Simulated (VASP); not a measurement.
# CdBr2 (Fm-3m) in VASP: vibrations by perturbation theory with PBEsol

Aim: the vibrations by perturbation theory of CdBr2 with PBEsol.

Program: VASP 6.6.1. These are calculated values, not measurements. Logs are shortened: lines on timing, memory, paths and dates and some standing lists are left out, and cuts for length are marked.

## 1. The cell of the first run

It takes space group Fm-3m (No. 225, cubic). Conventional cell: a = 6.861 Å, b = 6.861 Å, c = 6.861 Å, α = 90.00°, β = 90.00°, γ = 90.00°. Within 3.9 Å of Cd (site symmetry m-3m) lie 8 Br at 2.97 Å. Br (site symmetry -43m) has 4 Cd at 2.97 Å and 6 Br at 3.43 Å within 3.9 Å.

## 2. Vibrations by perturbation theory, PBEsol

File INCAR:

```
ALGO     = Normal         # electronic algorithm
EDIFF    = 1E-8           # SCF threshold, eV
ENCUT    = 520            # plane-wave cutoff, eV
GGA      = PS             # functional
IBRION   = 8              # ionic algorithm
ISIF     = 2              # what is computed and relaxed
ISMEAR   = 0              # smearing method
LASPH    = True           # aspherical terms in the spheres
LCHARG   = False          # write CHGCAR
LEPSILON = True           # dielectric tensor by DFPT
LREAL    = False          # projectors in reciprocal space
LWAVE    = False          # write WAVECAR
NELM     = 100            # most SCF steps
NSW      = 1              # ionic steps
PREC     = Accurate       # precision mode
SIGMA    = 0.01           # smearing width, eV
```

File KPOINTS:

```
k-points
0
Gamma
  8 8 8
```

File POSCAR:

```
CdBr2
1.0
    0.0000000000      3.4304715765      3.4304715765
    3.4304715765      0.0000000000      3.4304715765
    3.4304715765      3.4304715765      0.0000000000
Cd Br
1 2
Direct
    0.0000000000      0.0000000000      0.0000000000
    0.2500000000      0.2500000000      0.2500000000
    0.7500000000      0.7500000000      0.7500000000
```

Potentials or basis: VASP PAW PBE potentials, release 64 (Cd, Br).

The run is started by

```bash
cat potpaw_PBE.64/Cd/POTCAR potpaw_PBE.64/Br/POTCAR > POTCAR
mpirun -np 1 vasp_std > vasp.out
```

OUTCAR:

```text
EDIFF = 1E-8
   ENCUT = 520
   GGA = PS
   IBRION = 8
   ISIF = 2
   ISMEAR = 0
   LASPH = True
   LEPSILON = True
   LREAL = False
   NELM = 100
   NSW = 1
   PREC = Accurate

 ion  position               nearest neighbor table
   1  0.000  0.000  0.000-   3 2.97   3 2.97   3 2.97   2 2.97   2 2.97   2 2.97   3 2.97   2 2.97

   2  0.250  0.250  0.250-   1 2.97   1 2.97   1 2.97   1 2.97
   3  0.750  0.750  0.750-   1 2.97   1 2.97   1 2.97   1 2.97

  LATTYP: Found a face centered cubic cell.
 ALAT       =     6.8609431530

  Lattice vectors:

 A1 = (   0.0000000000,   3.4304715765,   3.4304715765)
 A2 = (   3.4304715765,   0.0000000000,   3.4304715765)
 A3 = (   3.4304715765,   3.4304715765,   0.0000000000)

Analysis of symmetry for initial positions (statically):
=====================================================================
 Subroutine PRICEL returns:
 Original cell was already a primitive cell.

 Routine SETGRP: Setting up the symmetry group for a
 face centered cubic supercell.

 Subroutine GETGRP returns: Found 48 space group operations
 (whereof 48 operations were pure point group operations)
 out of a pool of 48 trial point group operations.

The static configuration has the point symmetry O_h .

Analysis of symmetry for dynamics (positions and initial velocities):
=====================================================================
 Subroutine PRICEL returns:
 Original cell was already a primitive cell.

 Routine SETGRP: Setting up the symmetry group for a
 face centered cubic supercell.

 Subroutine GETGRP returns: Found 48 space group operations
 (whereof 48 operations were pure point group operations)
 out of a pool of 48 trial point group operations.

The dynamic configuration has the point symmetry O_h .

 Subroutine INISYM returns: Found 48 space group operations
 (whereof 48 operations are pure point group operations),
 and found     1 'primitive' translations

----------------------------------------------------------------------------------------

                                     Primitive cell

  volume of cell :      80.7405

  direct lattice vectors                    reciprocal lattice vectors
     0.000000000  3.430471577  3.430471577    -0.145752556  0.145752556  0.145752556
     3.430471577  0.000000000  3.430471577     0.145752556 -0.145752556  0.145752556
     3.430471577  3.430471577  0.000000000     0.145752556  0.145752556 -0.145752556

  length of vectors
     4.851419429  4.851419429  4.851419429     0.252450832  0.252450832  0.252450832

  position of ions in fractional coordinates (direct lattice)
     0.000000000  0.000000000  0.000000000
     0.250000000  0.250000000  0.250000000
     0.750000000  0.750000000  0.750000000

  ion indices of the primitive-cell ions
   primitive index   ion index
                 1           1
                 2           2
                 3           3

----------------------------------------------------------------------------------------

 KPOINTS: k-points

Automatic generation of k-mesh.
 Grid dimensions read from file:
 generate k-points for:    8    8    8

 Generating k-lattice:

  Cartesian coordinates                     Fractional coordinates (reciprocal lattice)
[... 643 lines left out ...]

------------------------ aborting loop because EDIFF is reached ----------------------------------------

 PIEZOELECTRIC TENSOR FIELD DIRECTION 3  (e Angst)
 -----------------------------------------------------------------------------
     0.00093  0.00000 -0.00000           ( -0.00000  0.00000 -0.00000)
     0.00000  0.00093  0.00000           (  0.00000 -0.00000  0.00000)
     0.00000 -0.00000 -0.00220           ( -0.00000  0.00000  0.00000)

 PIEZOELECTRIC TENSOR FIELD DIRECTION 3  (C/m^2)
 -----------------------------------------------------------------------------
     0.00018  0.00000 -0.00000
     0.00000  0.00018  0.00000
     0.00000 -0.00000 -0.00044

--------------------------------------- Ionic step        4  -------------------------------------------

------------------------ aborting loop because EDIFF is reached ----------------------------------------

[... ionic steps 5 to 6 ...]

--------------------------------------- Ionic step        7  -------------------------------------------

 Free energy of the ion-electron system (eV)
  ---------------------------------------------------
  ---------------------------------------------------
  free energy    TOTEN  =        -0.14464188 eV

  energy without entropy =       -0.14464188

------------------------ aborting loop because EDIFF is reached ----------------------------------------

 INTERNAL STRAIN TENSOR  FOR ION    2  DIRECTION 1   (eV/Angst):
 -----------------------------------------------------------------------------
     0.00370  0.00000  0.00000
     0.00000 -0.00177  0.40241
     0.00000  0.40241 -0.00177

 MACROSCOPIC STATIC DIELECTRIC TENSOR (including local field effects in DFT)
 ------------------------------------------------------
           6.122769     0.000000     0.000000
          -0.000000     6.122769    -0.000000
           0.000000    -0.000000     6.122769
 ------------------------------------------------------

 PIEZOELECTRIC TENSOR (including local field effects)  for field in x, y, z        (e  Angst)
          XX          YY          ZZ          XY          YZ          ZX
  --------------------------------------------------------------------------------
  x     0.00000     0.00000     0.00000     0.00000     0.00000     0.00000
  y     0.00000     0.00000     0.00000     0.00000     0.00000     0.00000
  z     0.00000     0.00000     0.00000     0.00000     0.00000     0.00000

 PIEZOELECTRIC TENSOR (including local field effects)  for field in x, y, z        (C/m^2)
          XX          YY          ZZ          XY          YZ          ZX
  --------------------------------------------------------------------------------
  x     0.00000     0.00000     0.00000     0.00000     0.00000     0.00000
  y     0.00000     0.00000     0.00000     0.00000     0.00000     0.00000
  z     0.00000     0.00000     0.00000     0.00000     0.00000     0.00000

 BORN EFFECTIVE CHARGES (including local field effects) (in |e|, cummulative output)
 ---------------------------------------------------------------------------------
 ion    1
    1     3.06486     0.00000     0.00000
    2     0.00000     3.06486     0.00000
    3     0.00000     0.00000     3.06486
 ion    2
    1    -1.53243     0.00000     0.00000
    2     0.00000    -1.53243     0.00000
    3     0.00000     0.00000    -1.53243
 ion    3
    1    -1.53243     0.00000     0.00000
    2     0.00000    -1.53243     0.00000
    3     0.00000     0.00000    -1.53243

 INTERNAL STRAIN TENSOR FOR ION    3 for displacements in x,y,z  (eV/Angst):
          X           Y           Z          XY          YZ          ZX
  --------------------------------------------------------------------------------
  x     0.00000     0.00000     0.00000     0.00000    -0.40241     0.00000
  y     0.00000     0.00000     0.00000     0.00000     0.00000    -0.40241
  z     0.00000     0.00000     0.00000    -0.40241     0.00000     0.00000

 SECOND DERIVATIVES (NOT SYMMETRIZED)
 ------------------------------------
               1X          1Y          1Z          2X          2Y          2Z          3X          3Y          3Z
  1X    -0.901509    0.000000    0.000000    0.450754    0.000000    0.000000    0.450754    0.000000    0.000000
  1Y     0.000000   -0.901509    0.000000    0.000000    0.450754    0.000000    0.000000    0.450754    0.000000
  1Z     0.000000    0.000000   -0.901509    0.000000    0.000000    0.450754    0.000000    0.000000    0.450754
  2X     0.429086   -0.000000   -0.000000   -2.335879    0.000000    0.000000    1.906793    0.000000    0.000000
  2Y    -0.000000    0.429086    0.000000    0.000000   -2.335879    0.000000    0.000000    1.906793    0.000000
  2Z    -0.000000    0.000000    0.429086    0.000000    0.000000   -2.335879    0.000000    0.000000    1.906793
  3X     0.429086   -0.000000   -0.000000    1.906793    0.000000    0.000000   -2.335879    0.000000    0.000000
  3Y    -0.000000    0.429086    0.000000    0.000000    1.906793    0.000000    0.000000   -2.335879    0.000000
  3Z    -0.000000    0.000000    0.429086    0.000000    0.000000    1.906793    0.000000    0.000000   -2.335879

 Eigenvectors and eigenvalues of the dynamical matrix
 ----------------------------------------------------

   1 f  =    3.602352 THz    22.634247 2PiTHz  120.161540 cm-1    14.898125 meV
             X         Y         Z           dx          dy          dz
      0.000000  0.000000  0.000000    -0.000000   -0.000000   -0.000000
      1.715236  1.715236  1.715236     0.120555   -0.696754   -0.000000
      5.145707  5.145707  5.145707    -0.120555    0.696754    0.000000
[... 43 lines left out ...]
   9 f/i=    0.021840 THz     0.137226 2PiTHz    0.728508 cm-1     0.090323 meV
             X         Y         Z           dx          dy          dz
      0.000000  0.000000  0.000000     0.246777   -0.582972    0.018098
      1.715236  1.715236  1.715236     0.213234   -0.503732    0.015638
      5.145707  5.145707  5.145707     0.213234   -0.503732    0.015638

--------------------------------------------------------------------------------------------------------

 MACROSCOPIC STATIC DIELECTRIC TENSOR IONIC CONTRIBUTION
 ------------------------------------------------------
          23.726122    -0.000000    -0.000000
          -0.000000    23.726122     0.000000
          -0.000000     0.000000    23.726122
 ------------------------------------------------------

 ELASTIC MODULI CONTR FROM IONIC RELAXATION (kBar)
 Direction    XX          YY          ZZ          XY          YZ          ZX
 --------------------------------------------------------------------------------
 XX           0.0000      0.0000      0.0000      0.0000      0.0000      0.0000
 YY           0.0000      0.0000      0.0000      0.0000      0.0000      0.0000
 ZZ           0.0000      0.0000      0.0000      0.0000      0.0000      0.0000
 XY           0.0000      0.0000      0.0000     -1.5148      0.0000      0.0000
 YZ           0.0000      0.0000      0.0000      0.0000     -1.5148      0.0000
 ZX           0.0000      0.0000      0.0000      0.0000      0.0000     -1.5148
 --------------------------------------------------------------------------------

 PIEZOELECTRIC TENSOR IONIC CONTR  for field in x, y, z        (C/m^2)
          XX          YY          ZZ          XY          YZ          ZX
  --------------------------------------------------------------------------------
  x     0.00000     0.00000     0.00000    -0.00000    -0.00000    -0.00000
  y     0.00000     0.00000     0.00000    -0.00000     0.00000     0.00000
  z     0.00000     0.00000     0.00000     0.00000     0.00000    -0.00000
```

Run time: 4.9 min. Hardware: 1 thread of Intel Xeon 6975P-C (Granite Rapids), shared host; peak memory 0.6 GiB.

Results:

```
Electronic dielectric tensor (diagonal)                 : 6.12
Born charges (mean of the diagonal)                     : Cd +3.06; Br -1.53 e
Highest phonon frequency at Γ, LO-TO splitting left out : 120 cm⁻¹
```

Phonon frequencies in cm⁻¹ (negative: imaginary):
| q point | frequencies |
| --- | --- |
| (0.000, 0.000, 0.000) | -1 -1 -1 60 60 60 120 120 120 |

Electronic dielectric tensor:
```
6.12 0.00 0.00
0.00 6.12 0.00
0.00 0.00 6.12
```

Born effective charge tensors (e):
atom 1, Cd
```
3.06 0.00 0.00
0.00 3.06 0.00
0.00 0.00 3.06
```
atom 2, Br
```
-1.53  0.00  0.00
 0.00 -1.53  0.00
 0.00  0.00 -1.53
```
atom 3, Br
```
-1.53  0.00  0.00
 0.00 -1.53  0.00
 0.00  0.00 -1.53
```
